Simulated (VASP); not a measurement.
Computed with PBE GGA, VASP's PBE PAW potentials (set 64) (plane waves; VASP).

VASP ran on this input.

### POSCAR
```
CoSi2(110) slab
1
    3.7894947769     0.0000000000     0.0000000000
    0.0000000000     5.3591553989     0.0000000000
    0.0000000000     0.0000000000    26.3661217082
Co Si
6 12
Direct
  0.0000000000   0.0000000000   0.3199161434
  0.5000000000   0.5000000000   0.3936753791
  0.0000000000   0.0000000000   0.4635832603
  0.5000000000   0.5000000000   0.5364167397
  0.0000000000   0.0000000000   0.6063246209
  0.5000000000   0.5000000000   0.6800838566
  0.5000000000   0.2515509831   0.3224523788
  0.0000000000   0.2483154480   0.3912746003
  0.0000000000   0.7516845520   0.3912746003
  0.5000000000   0.7484490169   0.3224523788
  0.5000000000   0.2474439940   0.4647775482
  1.0000000000   0.2525560060   0.5352224518
  0.0000000000   0.7474439940   0.5352224518
  0.5000000000   0.7525560060   0.4647775482
  0.5000000000   0.2516845520   0.6087253997
  0.0000000000   0.2484490169   0.6775476212
  1.0000000000   0.7515509831   0.6775476212
  0.5000000000   0.7483154480   0.6087253997
```

**KPOINTS**
```
Automatic mesh
0
Gamma
7 5 1
0 0 0
```

**INCAR**
```
# general
SYSTEM  = CoSi2(110) slab
PREC    = Normal
ENCUT   = 400   # plane-wave cut-off (eV)
LREAL   = Auto
LASPH   = .TRUE.   # aspherical one-centre terms

# electronic loop
EDIFF   = 1E-6   # SCF stop (eV)
NELM    = 100   # most electronic steps
NELMIN  = 4
ALGO    = Normal   # blocked Davidson
LMAXMIX = 4   # l cut-off of mixed one-centre charges

# smearing
ISMEAR  = 1   # Methfessel-Paxton
SIGMA   = 0.1   # width (eV)

# functional
GGA     = PE

# output
LWAVE   = .FALSE.
LCHARG  = .FALSE.
LORBIT  = 11
LVHAR   = .TRUE.

# other
LDIPOL  = .TRUE.
IDIPOL  = 3
DIPOL   = 0.5 0.5 0.5
```

POTCAR, in this order: Co Si (PBE.64 set). Program: vasp_std. Read from the step before: WAVECAR.

The resulting files:

File OUTCAR:
```
 ion  position               nearest neighbor table
   1  0.000  0.000  0.320-   8 2.30   9 2.30   7 2.33  10 2.33   7 2.33  10 2.33
   2  0.500  0.500  0.394-   7 2.30  10 2.30  11 2.31  14 2.31   9 2.33   8 2.33   8 2.33   9 2.33
  LATTYP: Found a simple orthorhombic cell.
 ALAT       =     3.7894947769
 B/A-ratio  =     1.4142136919
 C/A-ratio  =     6.9576878345
 Subroutine PRICEL returns:
 Original cell was already a primitive cell.
 Subroutine GETGRP returns: Found  8 space group operations
The static configuration has the point symmetry C_2v.
 The point group associated with its full space group is D_2h.
The dynamic configuration has the point symmetry C_2v.
 Subroutine INISYM returns: Found  8 space group operations
 Subroutine IBZKPT returns following result:
 Found     12 irreducible k-points:

 Following reciprocal coordinates:
            Coordinates               Weight
  0.000000  0.000000  0.000000      1.000000
  0.142857  0.000000  0.000000      2.000000
  0.285714  0.000000  0.000000      2.000000
  0.428571  0.000000  0.000000      2.000000
  0.000000  0.200000  0.000000      2.000000
  0.142857  0.200000  0.000000      4.000000
  0.285714  0.200000  0.000000      4.000000
  0.428571  0.200000  0.000000      4.000000
  0.000000  0.400000  0.000000      2.000000
  0.142857  0.400000  0.000000      4.000000
  0.285714  0.400000  0.000000      4.000000
  0.428571  0.400000  0.000000      4.000000
   k-points           NKPTS =     12   k-points in BZ     NKDIM =     12   number of bands    NBANDS=     61
   number of dos      NEDOS =    301   number of ions     NIONS =     18
   total plane-waves  NPLWV =  78400
   dimension x,y,z NGX =    20 NGY =   28 NGZ =  140
   dimension x,y,z NGXF=    40 NGYF=   56 NGZF=  280
   ions per type =               6  12
   PREC   = normal    normal or accurate (medium, high low for compatibility)
   ISTART =      1    job   : 0-new  1-cont  2-samecut
   ICHARG =      0    charge: 1-file 2-atom 10-const
...
```

OSZICAR:
```
       N       E                     dE             d eps       ncg     rms          rms(c)
DAV:   1    -0.111526750154E+03   -0.11153E+03   -0.69044E-04  2523   0.368E-01    0.128E-01
DAV:   2    -0.111531070584E+03   -0.43204E-02   -0.22754E-02  2328   0.215E+00    0.681E-01
DAV:   3    -0.111526522609E+03    0.45480E-02   -0.14914E-02  2480   0.182E+00    0.305E-02
DAV:   4    -0.111526570004E+03   -0.47395E-04   -0.42463E-04  2137   0.140E-01    0.174E-02
DAV:   5    -0.111526570201E+03   -0.19758E-06   -0.29023E-05  2059   0.653E-02    0.807E-03
DAV:   6    -0.111526569993E+03    0.20851E-06   -0.41860E-06  1308   0.270E-02
   1 F= -.11152657E+03 E0= -.11152923E+03  d E =0.798538E-02
```

**OUTCAR**
```
------------------------ aborting loop because EDIFF is reached ----------------------------------------
  FORCE on cell =-STRESS in cart. coord.  units (eV):
  Direction    XX          YY          ZZ          XY          YZ          ZX
  --------------------------------------------------------------------------------------
  Total       -5.8458608     -3.4161904     -0.6887708      0.0000000      0.0000000      0.0000000
  in kB      -17.4918256    -10.2218320     -2.0609213      0.0000000      0.0000000      0.0000000
  external PRESSURE =      -9.9248596 kB  Pullay stress =       0.0000000 kB
  volume of cell :      535.46
      direct lattice vectors                 reciprocal lattice vectors
     3.789494777  0.000000000  0.000000000     0.263887420  0.000000000  0.000000000
     0.000000000  5.359155399  0.000000000     0.000000000  0.186596567  0.000000000
     0.000000000  0.000000000 26.366121708     0.000000000  0.000000000  0.037927459
 POSITION                                       TOTAL-FORCE (eV/Angst)
 -----------------------------------------------------------------------------------
      0.00000      0.00000      8.43495        -0.000000      0.000000     -0.005640
      1.89475      2.67958     10.37969        -0.000000      0.000000     -0.020002
      0.00000      0.00000     12.22289        -0.000000      0.000000     -0.000483
      1.89475      2.67958     14.14323        -0.000000      0.000000      0.000483
      0.00000      0.00000     15.98643        -0.000000      0.000000      0.020002
      1.89475      2.67958     17.93117        -0.000000      0.000000      0.005640
      1.89475      1.34810      8.50182        -0.000000     -0.008267      0.018903
      0.00000      1.33076     10.31639        -0.000000      0.010330      0.007980
      0.00000      4.02839     10.31639        -0.000000     -0.010330      0.007980
      1.89475      4.01105      8.50182         0.000000      0.008267      0.018903
      1.89475      1.32609     12.25438         0.000000     -0.008710     -0.007866
      0.00000      1.35349     14.11174         0.000000      0.008710      0.007866
      0.00000      4.00567     14.11174         0.000000     -0.008710      0.007866
      1.89475      4.03306     12.25438        -0.000000      0.008710     -0.007866
      1.89475      1.34882     16.04973        -0.000000     -0.010330     -0.007980
      0.00000      1.33148     17.86430         0.000000      0.008267     -0.018903
      0.00000      4.02768     17.86430        -0.000000     -0.008267     -0.018903
      1.89475      4.01034     16.04973         0.000000      0.010330     -0.007980
 -----------------------------------------------------------------------------------
    total drift:                               -0.000000      0.000000      0.000000
  FREE ENERGIE OF THE ION-ELECTRON SYSTEM (eV)
  ---------------------------------------------------
  free  energy   TOTEN  =      -111.5265699930 eV

  energy  without entropy=     -111.5345553730  energy(sigma->0) =     -111.52923179

 total charge

# of ion       s       p       d       tot
------------------------------------------
    1        0.494   0.518   7.519   8.531
    2        0.541   0.718   7.594   8.854
    3        0.543   0.719   7.594   8.856
    4        0.543   0.719   7.594   8.856
    5        0.541   0.718   7.594   8.854
    6        0.494   0.518   7.519   8.531
    7        0.785   0.808   0.000   1.593
    8        0.722   0.864   0.000   1.586
    9        0.722   0.864   0.000   1.586
   10        0.785   0.808   0.000   1.593
   11        0.720   0.873   0.000   1.593
   12        0.720   0.873   0.000   1.593
   13        0.720   0.873   0.000   1.593
   14        0.720   0.873   0.000   1.593
   15        0.722   0.864   0.000   1.586
   16        0.785   0.808   0.000   1.593
   17        0.785   0.808   0.000   1.593
   18        0.722   0.864   0.000   1.586
--------------------------------------------------
tot         12.063  14.091  45.415  71.569
```
(Selected blocks of OUTCAR.)

### OUTCAR
```
 val. band max:        1.5717065392   @ k =   0.1429   0.2000   0.0000

 cond. band min:       1.6577459022   @ k =   0.4286   0.4000   0.0000


 Fermi energy:         1.6467666574

 k-point     1 :       0.0000    0.0000    0.0000
  band No.  band energies     occupation
      1     -11.2984      2.00000
      2     -10.6104      2.00000
      3      -9.5182      2.00000
      4      -7.8915      2.00000
      5      -7.2799      2.00000
      6      -6.7317      2.00000
      7      -6.3009      2.00000
      8      -5.8832      2.00000
      9      -5.4152      2.00000
     10      -5.0979      2.00000
     11      -4.7185      2.00000
     12      -4.5273      2.00000
     13      -3.8214      2.00000
     14      -3.2307      2.00000
     15      -2.8886      2.00000
     16      -2.4657      2.00000
     17      -2.4329      2.00000
     18      -2.3666      2.00000
     19      -2.0457      2.00000
     20      -1.9987      2.00000
     21      -1.9644      2.00000
     22      -1.6904      2.00000
     23      -1.6795      2.00000
     24      -1.4669      2.00000
     25      -1.3666      2.00000
     26      -0.9421      2.00000
     27      -0.9191      2.00000
     28      -0.8090      2.00000
     29      -0.8055      2.00000
     30      -0.7546      2.00000
     31      -0.7149      2.00000
     32      -0.5452      2.00000
     33      -0.4573      2.00000
     34      -0.3860      2.00000
     35      -0.2924      2.00000
     36      -0.2808      2.00000
     37      -0.1239      2.00000
     38      -0.0135      2.00000
     39       0.0994      2.00000
     40       0.3150      2.00000
     41       0.3187      2.00000
     42       0.3251      2.00000
     43       0.4511      2.00000
     44       0.4895      2.00000
     45       0.5158      2.00000
     46       0.6329      2.00000
     47       0.7726      2.00000
     48       1.3976      2.00240
     49       1.4712      2.03238
     50       1.8352     -0.02282
     51       2.3356     -0.00000
...
```

The cell is a thin slab with vacuum, built from CoSi2 (fluorite): (110) face. The run is not spin-polarised, so no magnetic state was tried.
